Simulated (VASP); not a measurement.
Calculation: r2SCAN meta-GGA, VASP's PBE PAW potentials (set 64) (plane waves; VASP).

A VASP calculation is set up with these files.

POSCAR:
```
CoPt
1
    2.6784315743     0.0000000000    -0.0000000000
   -0.0000000000     2.6784315743    -0.0000000000
   -0.0000000000    -0.0000000000     3.7318897112
Co Pt
1 1
Direct
  0.0000000000   0.0000000000   0.0000000000
  0.5000000000   0.5000000000   0.5000000000
```

KPOINTS:
```
K-points
0
Gamma
 15 15 11
```

**KPOINTS_OPT**
```
k-points along high-symmetry lines
6
Line-mode
Reciprocal
  0.000000   0.000000   0.000000 ! GAMMA
  0.000000   0.500000   0.000000 ! X

  0.000000   0.500000   0.000000 ! X
  0.500000   0.500000   0.000000 ! M

  0.500000   0.500000   0.000000 ! M
  0.000000   0.000000   0.000000 ! GAMMA

  0.000000   0.000000   0.000000 ! GAMMA
  0.000000   0.000000   0.500000 ! Z

  0.000000   0.000000   0.500000 ! Z
  0.000000   0.500000   0.500000 ! R

  0.000000   0.500000   0.500000 ! R
  0.500000   0.500000   0.500000 ! A

  0.500000   0.500000   0.500000 ! A
  0.000000   0.000000   0.500000 ! Z

  0.000000   0.500000   0.000000 ! X
  0.000000   0.500000   0.500000 ! R

  0.500000   0.500000   0.000000 ! M
  0.500000   0.500000   0.500000 ! A
```

INCAR:
```
LREAL=.FALSE.   ! projection in real space or not
NEDOS=601
METAGGA=R2SCAN
NELM=100   ! most electronic steps
LORBIT=11
LMIXTAU=.TRUE.
PREC=Accurate
ISIF=2   ! forces and stress, cell fixed
ISMEAR=-5   ! tetrahedra, Bloechl
SYSTEM=CoPt
LCHARG=.FALSE.
ISPIN=2
MAGMOM=2.2 0.3
ALGO=Normal
ENCUT=520   ! plane-wave cut-off (eV)
LASPH=.TRUE.
LWAVE=.FALSE.
EDIFF=1E-7   ! SCF stop (eV)
LMAXMIX=6   ! l cut-off of mixed one-centre charges
```

POTCAR, in this order: Co Pt (PBE.64 set). Program: vasp_std.

For a metal the tetrahedron method with Blöchl corrections gives inexact stress and forces. Unless said otherwise, spin-orbit coupling is left out, though it shifts the bands of the heavy elements here.

Task: Estimate the energy per atom (σ→0), cell moment, band gap (over mesh and band path).

Result: 
```json
{
 "energy per atom (σ→0)": "-32.507 eV/atom",
 "cell_moment": "2.42 μB",
 "band gap (over mesh and band path)": "none (metal, semimetal or under 0.01 eV)"
}
```

**OSZICAR**
```
...
DAV:  25    -0.650137121316E+02   -0.25739E-05   -0.21287E-05 15802   0.865E-02    0.209E-02
DAV:  26    -0.650137100717E+02    0.20599E-05   -0.10222E-05 15464   0.627E-02    0.649E-03
DAV:  27    -0.650137098837E+02    0.18798E-06   -0.95038E-07 14754   0.176E-02    0.760E-03
DAV:  28    -0.650137090635E+02    0.82018E-06   -0.90245E-07 13702   0.174E-02    0.875E-03
DAV:  29    -0.650137076876E+02    0.13759E-05   -0.13564E-06 15524   0.213E-02    0.102E-02
DAV:  30    -0.650137075965E+02    0.91125E-07   -0.86139E-08  6384   0.413E-03
   1 F= -.65013708E+02 E0= -.65013708E+02  d E =0.000000E+00  mag=     2.4217
       N       E                     dE             ncg
```

The compound is CoPt in the L1_0 structure. It was relaxed first.
